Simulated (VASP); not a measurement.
Here is a VASP 6.6.1 calculation.

File INCAR:

```
ALGO = Normal
EDIFF = 1E-5
EDIFFG = -0.01
ENCUT = 420
GGA = PE
IBRION = 2
ISIF = 2
ISMEAR = 0
ISPIN = 2
ISYM = 0
LASPH = T
LCHARG = F
LMAXMIX = 4
LORBIT = 11
LREAL = Auto
LWAVE = F
MAGMOM = 1 0 0 0 0 0 0 0 0 0 0 0 0 0 0 0 0 0 0 0 0 0 0 0 0 0 0 0 0 0 0 0 0 0 0 0 0 0 0 0 0 0 0 0 0 0 0 0 0 0 0 0 0 0 0 0 0 0 0 0 0 0 0 0 0 0 0 0 0 0 0 0 0 0 0 0 0 0 0 0 0 0 0 0 0 0 0 0 0 0 0 0 0 0 0 0 0 0 0 0 0 0 0 0 0 0 0 0 0 0 0 0 0 0 0 0 0 0 0 0 0 0 0 0 0 0 0 0
NCORE = 4
NELM = 100
NSW = 40
NUPDOWN = 1
PREC = Accurate
SIGMA = 0.01
```

File KPOINTS:

```
k-points
0
Gamma
  1 1 1
```

File POSCAR:

```
VSi63C64
1.0
   12.3760000000      0.0000000000      0.0000000000
   -6.1880000000     10.7179303972      0.0000000000
    0.0000000000      0.0000000000     10.1300000000
V Si C
1 63 64
Direct
    0.0000000000      0.0000000000      0.0000000000
    0.0833333333      0.1666666667      0.2500000000
    0.0000000000      0.0000000000      0.5000000000
    0.1666666667      0.0833333333      0.7500000000
    0.0000000000      0.2500000000      0.0000000000
    0.0833333333      0.4166666667      0.2500000000
[... 120 lines left out ...]
    0.7500000000      0.7500000000      0.6875000000
    0.9166666667      0.8333333333      0.9375000000
```

Potentials or basis: VASP PAW PBE potentials, release 64 (V_sv, Si, C).

Run with:

```console
$ cat potpaw_PBE.64/V_sv/POTCAR potpaw_PBE.64/Si/POTCAR potpaw_PBE.64/C/POTCAR > POTCAR
$ mpirun -np 8 vasp_gam > vasp.out
```

Question: Estimate the energy gained by relaxing.

Answer: 2.9 meV/atom.

Step by step:
```csv
step,energy change (eV),largest force (eV/Å),pressure (GPa)
1,0.0000,1.9994,0.17
2,-0.2928,0.5176,0.11
3,-0.3121,0.4022,0.11
4,-0.3465,0.1623,0.10
5,-0.3479,0.1789,0.10
6,-0.3581,0.1195,0.09
7,-0.3583,0.1172,0.09
8,-0.3619,0.0901,0.10
9,-0.3619,0.0804,0.09
10,-0.3636,0.0409,0.09
11,-0.3637,0.0389,0.09
12,-0.3644,0.0205,0.09
13,-0.3644,0.0195,0.09
14,-0.3647,0.0120,0.09
15,-0.3647,0.0172,0.09
16,-0.3648,0.0098,0.09
```

Caveat: the cutoff is under 1.25 times the usual one of these potentials, so pressure, stress and relaxed cells hold a basis-set (Pulay) error; the total moment is fixed, so each spin has its own Fermi level.

Run time: the PBE relaxation behind this (128 atoms in its input) needed 20 min of wall time on 8 MPI ranks of Intel Xeon 6975P-C (Granite Rapids). The host was shared with other jobs.
